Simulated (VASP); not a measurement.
These are PBE GGA, VASP's PBE PAW potentials (set 64) (plane waves; VASP) values and carry that method's errors.

Input for VASP

KPOINTS:
```
Automatic mesh
0
Gamma
10 10 6
0 0 0
```

**POSCAR**
```
Y
1.0
  1.8283887461  -3.1668624820   0.0000000000
  1.8283887461   3.1668624820   0.0000000000
  0.0000000000   0.0000000000   5.6438095355
Y
2
Direct
  0.3333330000   0.6666670000   0.2500000000
  0.6803402410   0.3470062410   0.7500000000
```

### INCAR
```
! general
SYSTEM   =  Y
PREC     =  Accurate
ENCUT    =  480
LREAL    =  F   ! projection in real space or not
LASPH    =  T   ! aspherical one-centre terms

! electronic loop
EDIFF    =  1E-7
NELM     =  100   ! most electronic steps
ALGO     =  Normal
LMAXMIX  =  4   ! l cut-off of mixed one-centre charges

! smearing
ISMEAR   =  1   ! Methfessel-Paxton
SIGMA    =  0.1   ! width (eV)

! functional
GGA      =  PE   ! PBE

! ions
ISIF     =  2   ! forces and stress, cell fixed

! output
LWAVE    =  F
LCHARG   =  F
```

POTCAR, in this order: Y_sv (PBE.64 set). Program: vasp_std.

Output of the run:

File OUTCAR:
```
 ion  position               nearest neighbor table
   1  0.333  0.667  0.250-   2 3.50   2 3.50   2 3.52   2 3.52   2 3.55   2 3.55
   2  0.680  0.347  0.750-   1 3.50   1 3.50   1 3.52   1 3.52   1 3.55   1 3.55
  LATTYP: Found a hexagonal cell.
 ALAT       =     3.6567777328
 C/A-ratio  =     1.5433832592
 Subroutine PRICEL returns:
 Original cell was already a primitive cell.
 Subroutine GETGRP returns: Found  4 space group operations
The static configuration has the point symmetry C_1 .
 The point group associated with its full space group is C_2h.
The dynamic configuration has the point symmetry C_1 .
 Subroutine INISYM returns: Found  4 space group operations
 Subroutine IBZKPT returns following result:
 Found    208 irreducible k-points:

 Following reciprocal coordinates:
            Coordinates               Weight
  0.000000  0.000000  0.000000      1.000000
  0.100000  0.000000  0.000000      2.000000
  0.000000  0.100000  0.000000      2.000000
 -0.100000  0.100000  0.000000      2.000000
  0.200000  0.000000  0.000000      2.000000
  0.000000  0.200000  0.000000      2.000000
 -0.200000  0.200000  0.000000      2.000000
  0.300000  0.000000  0.000000      2.000000
  0.000000  0.300000  0.000000      2.000000
 -0.300000  0.300000  0.000000      2.000000
  0.400000  0.000000  0.000000      2.000000
  0.000000  0.400000  0.000000      2.000000
 -0.400000  0.400000  0.000000      2.000000
  0.500000  0.000000  0.000000      1.000000
  0.000000  0.500000  0.000000      1.000000
  0.500000  0.500000  0.000000      1.000000
  0.100000  0.100000  0.000000      2.000000
 -0.100000  0.200000  0.000000      2.000000
 -0.200000  0.100000  0.000000      2.000000
  0.200000  0.100000  0.000000      2.000000
 -0.100000  0.300000  0.000000      2.000000
 -0.300000  0.200000  0.000000      2.000000
 -0.200000  0.300000  0.000000      2.000000
  0.100000  0.200000  0.000000      2.000000
  0.300000 -0.100000  0.000000      2.000000
  0.300000  0.100000  0.000000      2.000000
 -0.100000  0.400000  0.000000      2.000000
 -0.400000  0.300000  0.000000      2.000000
 -0.300000  0.400000  0.000000      2.000000
  0.100000  0.300000  0.000000      2.000000
  0.400000 -0.100000  0.000000      2.000000
  0.400000  0.100000  0.000000      2.000000
 -0.100000  0.500000  0.000000      2.000000
  0.500000  0.400000  0.000000      2.000000
 -0.400000  0.500000  0.000000      2.000000
  0.100000  0.400000  0.000000      2.000000
  0.500000 -0.100000  0.000000      2.000000
  0.200000  0.200000  0.000000      2.000000
 -0.200000  0.400000  0.000000      2.000000
 -0.400000  0.200000  0.000000      2.000000
   k-points           NKPTS =    208   k-points in BZ     NKDIM =    208   number of bands    NBANDS=     15
   number of dos      NEDOS =    301   number of ions     NIONS =      2
   total plane-waves  NPLWV =  31360
   dimension x,y,z NGX =    28 NGY =   28 NGZ =   40
   dimension x,y,z NGXF=    56 NGYF=   56 NGZF=   80
   ions per type =               2
   PREC   = accura    normal or accurate (medium, high low for compatibility)
   ISTART =      0    job   : 0-new  1-cont  2-samecut
   ICHARG =      2    charge: 1-file 2-atom 10-const
   ISPIN  =      1    spin polarized calculation?
   LNONCOLLINEAR =      F non collinear calculations
   LSORBIT =      F    spin-orbit coupling
   INIWAV =      1    electr: 0-lowe 1-rand  2-diag
   ENCUT  =  480.0 eV  35.28 Ry    5.94 a.u.   6.53  6.53 10.08*2*pi/ulx,y,z
   NELM   =    100;   NELMIN=  2; NELMDL= -5     # of ELM steps
   EDIFF  = 0.1E-06   stopping-criterion for ELM
   LREAL  =      F    real-space projection
...
```

**OSZICAR**
```
       N       E                     dE             d eps       ncg     rms          rms(c)
DAV:   1     0.857631628781E+02    0.85763E+02   -0.11236E+04  6256   0.131E+03
DAV:   2    -0.592382102776E+01   -0.91687E+02   -0.90751E+02  7831   0.279E+02
DAV:   3    -0.131255263988E+02   -0.72017E+01   -0.71378E+01 11891   0.470E+01
DAV:   4    -0.132575584998E+02   -0.13203E+00   -0.13198E+00  6964   0.733E+00
DAV:   5    -0.132616331171E+02   -0.40746E-02   -0.40743E-02  9115   0.927E-01    0.327E+01
DAV:   6    -0.129350231495E+02    0.32661E+00   -0.43607E-01  6268   0.476E+00    0.204E+01
DAV:   7    -0.128812741027E+02    0.53749E-01   -0.86073E-01  7818   0.617E+00    0.190E+00
DAV:   8    -0.128713270494E+02    0.99471E-02   -0.18045E-01  7542   0.276E+00    0.150E+00
DAV:   9    -0.128700968464E+02    0.12302E-02   -0.43347E-03  9012   0.465E-01    0.450E-01
DAV:  10    -0.128703399310E+02   -0.24308E-03   -0.25968E-03  6387   0.536E-01    0.488E-01
DAV:  11    -0.128702073290E+02    0.13260E-03   -0.25444E-04  6782   0.167E-01    0.527E-02
DAV:  12    -0.128702019733E+02    0.53557E-05   -0.37661E-05  7165   0.598E-02    0.188E-02
DAV:  13    -0.128702037820E+02   -0.18087E-05   -0.58782E-06  6681   0.243E-02    0.712E-04
DAV:  14    -0.128702038448E+02   -0.62799E-07   -0.17169E-07  6660   0.263E-03
   1 F= -.12870204E+02 E0= -.12871336E+02  d E =0.339592E-02
```

**OUTCAR**
```
------------------------ aborting loop because EDIFF is reached ----------------------------------------
  FORCE on cell =-STRESS in cart. coord.  units (eV):
  Direction    XX          YY          ZZ          XY          YZ          ZX
  --------------------------------------------------------------------------------------
  Total        0.0071185      0.0015202      0.0161376     -0.0788307      0.0000000      0.0000000
  in kB        0.1745016      0.0372649      0.3955941     -1.9324404      0.0000000      0.0000000
  external PRESSURE =       0.2024535 kB  Pullay stress =       0.0000000 kB
  volume of cell :       65.36
      direct lattice vectors                 reciprocal lattice vectors
     1.828388746 -3.166862482  0.000000000     0.273464820 -0.157884974  0.000000000
     1.828388746  3.166862482  0.000000000     0.273464820  0.157884974  0.000000000
     0.000000000  0.000000000  5.643809535     0.000000000  0.000000000  0.177185285
 POSITION                                       TOTAL-FORCE (eV/Angst)
 -----------------------------------------------------------------------------------
      1.82839      1.05562      1.41095         0.071580     -0.003914     -0.000000
      1.87839     -1.05562      4.23286        -0.071580      0.003914      0.000000
 -----------------------------------------------------------------------------------
    total drift:                               -0.000001     -0.000001      0.000000
  FREE ENERGIE OF THE ION-ELECTRON SYSTEM (eV)
  ---------------------------------------------------
  free  energy   TOTEN  =       -12.8702038448 eV

  energy  without entropy=      -12.8735997623  energy(sigma->0) =      -12.87133582
```
(Selected blocks of OUTCAR.)

**OUTCAR**
```
 val. band max:        3.0122433983   @ k =  -0.4000   0.4000   0.1667

 cond. band min:       3.0177239788   @ k =   0.4000   0.2000   0.3333


 Fermi energy:         3.0174058348

 k-point     1 :       0.0000    0.0000    0.0000
  band No.  band energies     occupation
      1     -39.6568      2.00000
      2     -39.5770      2.00000
      3     -19.9462      2.00000
      4     -19.4729      2.00000
      5     -19.4590      2.00000
      6     -19.3702      2.00000
      7     -19.3652      2.00000
      8     -19.3197      2.00000
      9      -1.6701      2.00000
     10       1.1814      2.00000
     11       4.0340     -0.00000
     12       4.7293     -0.00000
     13       4.7718     -0.00000
     14       5.1640      0.00000
     15       5.3665      0.00000

 k-point     2 :       0.1000    0.0000    0.0000
  band No.  band energies     occupation
      1     -39.6518      2.00000
      2     -39.5757      2.00000
      3     -19.9277      2.00000
      4     -19.5060      2.00000
      5     -19.4721      2.00000
      6     -19.4022      2.00000
      7     -19.3733      2.00000
      8     -19.3295      2.00000
      9      -1.4596      2.00000
     10       1.3759      2.00000
     11       3.8130     -0.00000
     12       4.2826     -0.00000
     13       4.9636     -0.00000
     14       5.1678      0.00000
     15       5.4156      0.00000

 k-point     3 :       0.0000    0.1000    0.0000
  band No.  band energies     occupation
      1     -39.6520      2.00000
      2     -39.5755      2.00000
      3     -19.9287      2.00000
      4     -19.4954      2.00000
      5     -19.4827      2.00000
      6     -19.4056      2.00000
      7     -19.3699      2.00000
      8     -19.3284      2.00000
      9      -1.4602      2.00000
     10       1.3716      2.00000
     11       3.7955     -0.00000
     12       4.3118     -0.00000
     13       4.9273     -0.00000
     14       5.1434      0.00000
     15       5.4700      0.00000
...
```

The compound is Y in the hcp structure. This cell was strained or had an atom moved on purpose.
